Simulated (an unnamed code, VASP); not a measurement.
# Ca4Al2Si5N4O11 (oxynitride glass) in two plane-wave programs, part 2 of 3

Wanted: the spread between two codes on one cell, functional and k mesh. Of the first pair: The structure shown is the start of the unnamed-code relaxation below; VASP solves that cell, so the two are compared at the walk's first step.

VASP 6.6.1 and the unnamed code.

So far: The starting structure; the unnamed code: relaxation, PBE.

## (3) VASP: single point, PBE, start cell, pair 1

Level of this step: PBE; plane waves and PAW (Si, Al, Ca_sv, O, N) (VASP).

The same cell, functional, mesh and smearing now go to VASP, with its own data sets.

Lines of VASP's logs that name or quote its potential files are left out.

INCAR reads:

```
SYSTEM = Ca4Al2Si5N4O11
PREC = Accurate
ENCUT = 520
EDIFF = 1E-06
NELM = 120
ISMEAR = -1
SIGMA = 0.05
LREAL = .FALSE.
ALGO = Normal
GGA = PE
NBANDS = 96
LORBIT = 11
LWAVE = .FALSE.
LCHARG = .FALSE.
ISIF = 2
LASPH = .TRUE.
GGA_COMPAT = .FALSE.
EFERMI = MIDGAP
KPAR = 4
```

POSCAR reads:

```
Ca4Al2Si5N4O11
1.0
    7.0403020000      0.0000000000      0.0000000000
    0.0000000000      7.0403020000      0.0000000000
    0.0000000000      0.0000000000      7.0403020000
Si Al Ca O N
5 2 4 11 4
Direct
    0.9037160622      0.0394150705      0.4729569839
    0.2675000305      0.7223710006      0.8547850646
    0.1601709699      0.3472809831      0.3140950488
    0.3269889559      0.0714350038      0.5778790455
    0.4865950353      0.4786919652      0.5651190815
    0.8408571110      0.6385569824      0.2900340071
    0.2296929876      0.7583830921      0.3248710070
    0.5272259627      0.9958970510      0.1121220368
    0.0612169762      0.2240470650      0.8675289782
    0.8081279752      0.7085620759      0.7578069804
    0.5190490408      0.4630450512      0.1030840722
    0.4616459635      0.5931400386      0.7690580603
    0.3884259510      0.9279080642      0.4132280121
    0.9832850920      0.4484550521      0.2203830177
    0.2871280238      0.7360870315      0.0822899359
    0.7572339937      0.1183609737      0.3202940726
    0.1011340139      0.5795910460      0.8063350123
    0.8284590633      0.0263920497      0.6910000452
    0.2810049910      0.2442440679      0.1424130669
    0.4634069675      0.2558330594      0.6138640075
    0.7196330498      0.7113220427      0.0903080578
    0.6834990885      0.5492839654      0.4737960105
    0.9877231119      0.8193810436      0.3987419858
    0.3124419947      0.5206590570      0.4038569652
    0.1126079535      0.1839689547      0.4889180890
    0.2813640665      0.9451230927      0.7740710555
```

KPOINTS reads:

```
Automatic mesh
0
Gamma
2 2 2
0 0 0
```

The projector-augmented-wave data sets are Si, Al, Ca_sv, O and N (PBE family, release 64).

On the command line:

```
mpirun -np 4 vasp_std
```

Numbers of over 12 decimals in the logs are rounded to 6 here.

The program printed:

```text
[banner, memory and clock lines left out]
running    4 mpi-ranks, on    1 nodes
 distrk:  each k-point on    1 cores,    4 groups
 distr:  one band on    1 cores,    1 groups

 POSCAR found type information on POSCAR SiAlCaO N
 POSCAR found :  5 types and      26 ions
|                                                                             |
|               ----> ADVICE to this user running VASP <----                  |
|                                                                             |
|     You have a (more or less) 'large supercell' and for larger cells it     |
|     might be more efficient to use real-space projection operators.         |
|     Therefore, try LREAL= Auto in the INCAR file.                           |
|     Mind: For very accurate calculation, you might also keep the            |
|     reciprocal projection scheme (i.e. LREAL=.FALSE.).                      |
|                                                                             |

 LDA part: xc-table for (Slater+PW92), standard interpolation
 POSCAR, INCAR and KPOINTS ok, starting setup
 FFT: planning ... GRIDC
 FFT: planning ... GRID_SOFT
 FFT: planning ... GRID
 WAVECAR not read
 entering main loop
       N       E                     dE             d eps       ncg     rms          rms(c)
DAV:   1     0.133441083089E+04    0.13344E+04   -0.77082E+04  1544   0.151E+03
DAV:   2    -0.991498888835E+02   -0.14336E+04   -0.13951E+04  1968   0.400E+02
DAV:   3    -0.216625898271E+03   -0.11748E+03   -0.11695E+03  1920   0.120E+02
DAV:   4    -0.220994286047E+03   -0.43684E+01   -0.43555E+01  2312   0.213E+01
DAV:   5    -0.221328130332E+03   -0.33384E+00   -0.33376E+00  2560   0.403E+00    0.380E+01
DAV:   6    -0.190683055363E+03    0.30645E+02   -0.13664E+02  1840   0.365E+01    0.160E+01
DAV:   7    -0.190839343157E+03   -0.15629E+00   -0.10640E+01  2144   0.106E+01    0.810E+00
DAV:   8    -0.190667497208E+03    0.17185E+00   -0.22921E+00  1848   0.523E+00    0.275E+00
DAV:   9    -0.190598191534E+03    0.69306E-01   -0.53111E-01  2032   0.267E+00    0.800E-01
DAV:  10    -0.190619322623E+03   -0.21131E-01   -0.12159E-01  2104   0.115E+00    0.445E-01
DAV:  11    -0.190624733873E+03   -0.54113E-02   -0.17292E-02  2168   0.516E-01    0.259E-01
DAV:  12    -0.190628709430E+03   -0.39756E-02   -0.71827E-03  1688   0.297E-01    0.973E-02
DAV:  13    -0.190629091075E+03   -0.38164E-03   -0.10610E-03  2088   0.131E-01    0.409E-02
DAV:  14    -0.190629243370E+03   -0.15229E-03   -0.43640E-04  1712   0.721E-02    0.306E-02
DAV:  15    -0.190629275943E+03   -0.32573E-04   -0.57230E-05  1848   0.311E-02    0.159E-02
DAV:  16    -0.190629287415E+03   -0.11473E-04   -0.45896E-05  1688   0.239E-02    0.587E-03
DAV:  17    -0.190629288732E+03   -0.13170E-05   -0.54815E-06  1728   0.935E-03    0.323E-03
DAV:  18    -0.190629289265E+03   -0.53289E-06   -0.11006E-06  1120   0.394E-03
   1 F= -.19062929E+03 E0= -.19062929E+03  d E =-.219822E-08
```

Parts of OUTCAR (step 3):

```text
ion  position               nearest neighbor table
   1  0.904  0.039  0.473-  16 1.59  18 1.63  23 1.74  25 1.79   3 3.03   4 3.08   6 3.13  10 3.15
                             7 3.20
   2  0.268  0.722  0.855-  17 1.58  15 1.61  26 1.67  12 1.75   5 3.08  11 3.09
   3  0.160  0.347  0.314-  14 1.58  19 1.65  25 1.72  24 1.74   4 2.93   7 2.94   1 3.03  11 3.04
                             5 3.04   6 3.05
   4  0.327  0.071  0.578-  13 1.60  20 1.63  26 1.67  25 1.82   7 2.92   3 2.93   9 2.97   1 3.08
                             5 3.08
   5  0.487  0.479  0.565-  22 1.61  20 1.61  12 1.66  24 1.70   3 3.04   2 3.08   4 3.08  10 3.10
                             7 3.16
   6  0.841  0.639  0.290-  21 1.72  14 1.74  23 1.81  22 1.82   7 2.88  11 2.90   3 3.05   1 3.13

  LATTYP: Found a simple cubic cell.
 ALAT       =     7.0403020000

 Subroutine GETGRP returns: Found  1 space group operations
 (whereof  1 operations were pure point group operations)

The static configuration has the point symmetry C_1 .

 Found      8 irreducible k-points:

   k-points           NKPTS =      8   k-points in BZ     NKDIM =      8   number of bands    NBANDS=     96

   dimension x,y,z NGX =    54 NGY =   54 NGZ =   54
   dimension x,y,z NGXF=   108 NGYF=  108 NGZF=  108

   ENCUT  =  520.0 eV  38.22 Ry    6.18 a.u.  13.09 13.09 13.09*2*pi/ulx,y,z

   NELECT =     152.0000    total number of electrons

 k-points in reciprocal lattice and weights: Automatic mesh
   0.00000000  0.00000000  0.00000000       0.125
   0.50000000  0.00000000  0.00000000       0.125
   0.00000000  0.50000000  0.00000000       0.125
   0.00000000  0.00000000  0.50000000       0.125
   0.50000000  0.50000000  0.00000000       0.125
   0.00000000  0.50000000  0.50000000       0.125
   0.50000000  0.00000000  0.50000000       0.125
   0.50000000  0.50000000  0.50000000       0.125

 average (electrostatic) potential at core
       1 -83.9362       2 -85.2161       3 -84.8016       4 -85.1614       5 -85.8159
       6 -74.6597       7 -74.8462       8 -44.9398       9 -45.5047      10 -44.5573
      11 -45.4770      12 -72.5939      13 -71.1876      14 -71.1574      15 -71.8129
      16 -69.4354      17 -70.3620      18 -70.1334      19 -70.9025      20 -72.0650
      21 -70.3023      22 -71.8339      23 -62.1709      24 -63.2295      25 -63.2946
      26 -62.9477

 E-fermi :   4.7361

 k-point     1 :       0.0000    0.0000    0.0000
  band No.  band energies     occupation
    ...
     72       2.5154      2.00000
     73       2.7554      2.00000
     74       2.7676      2.00000
     75       2.9791      2.00000
     76       3.6366      2.00000
     77       5.7034      0.00000
     78       7.2812      0.00000
     79       7.4309      0.00000
     80       7.9965      0.00000
     81       8.0266      0.00000
    ...

 k-point     2 :       0.5000    0.0000    0.0000
  band No.  band energies     occupation
    ...
     72       2.5336      2.00000
     73       2.7011      2.00000
     74       2.7860      2.00000
     75       2.9669      2.00000
     76       3.6969      2.00000
     77       6.0799      0.00000
     78       7.4047      0.00000
     79       7.5782      0.00000
     80       7.7287      0.00000
     81       7.9026      0.00000
    ...

 k-point     3 :       0.0000    0.5000    0.0000
  band No.  band energies     occupation
    ...
     72       2.5745      2.00000
     73       2.7223      2.00000
     74       2.7816      2.00000
     75       2.8599      2.00000
     76       3.6376      2.00000
     77       6.1069      0.00000
     78       7.4075      0.00000
     79       7.5933      0.00000
     80       7.8499      0.00000
     81       8.0946      0.00000
    ...

  Total       10.5685424      8.6094593      4.1119150      2.5015247     -0.8064299      0.7509267
  in kB       48.5234655     39.5287054     18.8790808     11.4852780     -3.7025704      3.4477378
  external PRESSURE =      35.6437506 kB  Pullay stress =       0.0000000 kB

  energy-cutoff  :      520.00
  volume of cell :      348.96
      direct lattice vectors                 reciprocal lattice vectors
     7.040302000  0.000000000  0.000000000     0.142039361  0.000000000  0.000000000
     0.000000000  7.040302000  0.000000000     0.000000000  0.142039361  0.000000000
     0.000000000  0.000000000  7.040302000     0.000000000  0.000000000  0.142039361

 POSITION                                       TOTAL-FORCE (eV/Angst)
 -----------------------------------------------------------------------------------
      6.36243      0.27749      3.32976         1.281223     -0.586115     -0.926893
      1.88328      5.08571      6.01794        -0.178688      0.778649     -1.677405
      1.12765      2.44496      2.21132         1.401290     -0.699425      1.481158
      2.30210      0.50292      4.06844        -1.749065     -0.128815     -0.020547
      3.42578      3.37014      3.97861        -1.995940      0.048093     -1.404329
      5.91989      4.49563      2.04193         0.744477      1.105813      0.878604
      1.61711      5.33925      2.28719        -1.195509     -0.358939      1.126915
      3.71183      7.01142      0.78937         0.350684     -0.482335      0.846966
      0.43099      1.57736      6.10767         0.203610      0.010659     -0.173325
      5.68947      4.98849      5.33519         0.677276      0.843032     -0.148000
      3.65426      3.25998      0.72574        -0.604652      0.493403      0.455309
      3.25013      4.17589      5.41440         0.955733      0.151545      1.169122
      2.73464      6.53275      2.90925         1.495995     -0.462651     -1.658548
      6.92262      3.15726      1.55156        -1.258134      0.187643     -1.104197
      2.02147      5.18228      0.57935         1.298594      0.026293      0.672520
      5.33116      0.83330      2.25497        -1.484256      0.663967     -1.783987
      0.71201      4.08050      5.67684        -1.739718     -1.217825     -0.155420
      5.83260      0.18581      4.86485        -0.177482      0.034179      1.781821
      1.97836      1.71955      1.00263         0.550959     -0.414062     -1.463451
      3.26253      1.80114      4.32179         0.965096     -0.606212      1.055431
      5.06643      5.00792      0.63580        -1.056433     -0.127679     -1.069232
      4.81204      3.86713      3.33567         0.745181     -0.039173      0.315781
      6.95387      5.76869      2.80726         0.084350     -0.400886      0.233631
      2.19969      3.66560      2.84327         0.197260      0.183359     -0.520939
      0.79279      1.29520      3.44213         0.303106     -0.086800      1.114474
      1.98089      6.65395      5.44969         0.185045      1.084283      0.974543
 -----------------------------------------------------------------------------------
    total drift:                               -0.000770      0.000805      0.000234

  FREE ENERGIE OF THE ION-ELECTRON SYSTEM (eV)
  ---------------------------------------------------
  free  energy   TOTEN  =      -190.6292892653 eV

  energy  without entropy=     -190.6292892631  energy(sigma->0) =     -190.62928926

 total charge
# of ion       s       p       d       tot
------------------------------------------
    1        0.672   0.999   0.000   1.672
    2        0.671   1.015   0.000   1.687
    3        0.681   1.027   0.000   1.708
    4        0.668   1.002   0.000   1.671
    5        0.665   1.016   0.000   1.681
    6        0.367   0.472   0.000   0.839
    7        0.363   0.459   0.000   0.821
    8        2.025   5.855   0.238   8.118
    9        2.020   5.844   0.200   8.064
   10        2.030   5.861   0.256   8.147
   11        2.032   5.862   0.281   8.175
   12        1.549   3.644   0.000   5.193
   13        1.557   3.668   0.000   5.225
   14        1.558   3.659   0.000   5.217
   15        1.554   3.668   0.000   5.222
   16        1.555   3.541   0.000   5.096
   17        1.557   3.576   0.000   5.133
   18        1.555   3.542   0.000   5.097
   19        1.554   3.564   0.000   5.118
   20        1.552   3.689   0.000   5.241
   21        1.552   3.533   0.000   5.085
   22        1.552   3.636   0.000   5.188
   23        1.221   2.658   0.000   3.879
   24        1.224   2.718   0.000   3.942
   25        1.221   2.687   0.000   3.908
   26        1.222   2.659   0.000   3.881
--------------------------------------------------
tot         34.177  79.856   0.975 115.008

[... 3 further parts left out ...]
```

The run ends at a pressure of 3.56 GPa, with forces up to 2.4 eV/Å.

## (4) Differences

Known differences besides the potentials themselves: the cutoff is 420 eV in the unnamed code and 520 eV in VASP. Total energies have different zeros and are not compared.

Forces on 8 of the 26 atoms, those with the largest forces and the largest differences (eV/Å; atoms numbered as in POSCAR):

| atom | unnamed code x, y, z | VASP x, y, z |
| --- | --- | --- |
| Si1 | 1.182, -0.559, -0.917 | 1.281, -0.586, -0.927 |
| Si2 | -0.243, 0.691, -1.657 | -0.179, 0.779, -1.677 |
| Si3 | 1.371, -0.691, 1.403 | 1.401, -0.699, 1.481 |
| Si5 | -1.965, 0.042, -1.386 | -1.996, 0.048, -1.404 |
| O13 | 1.493, -0.425, -1.627 | 1.496, -0.463, -1.659 |
| O16 | -1.445, 0.624, -1.739 | -1.484, 0.664, -1.784 |
| O17 | -1.700, -1.147, -0.136 | -1.740, -1.218, -0.155 |
| O18 | -0.155, 0.015, 1.736 | -0.177, 0.034, 1.782 |

The forces differ by 32 meV/Å r.m.s., which is 3.5 % of the r.m.s. force of 0.924 eV/Å (both taken over all components).

## (5) the unnamed code: relaxation, PBE

This run makes the geometry at which the two programs are then compared. The cell compared in this pair holds 350.02 Å³, against 348.96 Å³ for the pair before.

The structure compared here is the end of the unnamed-code relaxation.

This is the run of step 2 again, met here at its other cell.

(Part 2 of 3 ends here.)

[Lines on the potential files, build, host, timing and source positions are cut from VASP's logs without a mark.]

[Logs are printed without paths, hosts, clocks, repeated set-up lines and the standing remarks that a program may print on its own settings, such as how far it seeks lower states.]

[Hosts, paths, dates, database ids (printed as entryN), source tags and the programs' standing remarks are cut or masked in the printed files.]

[VASP runs that did not converge can be left out without a line of their own.]
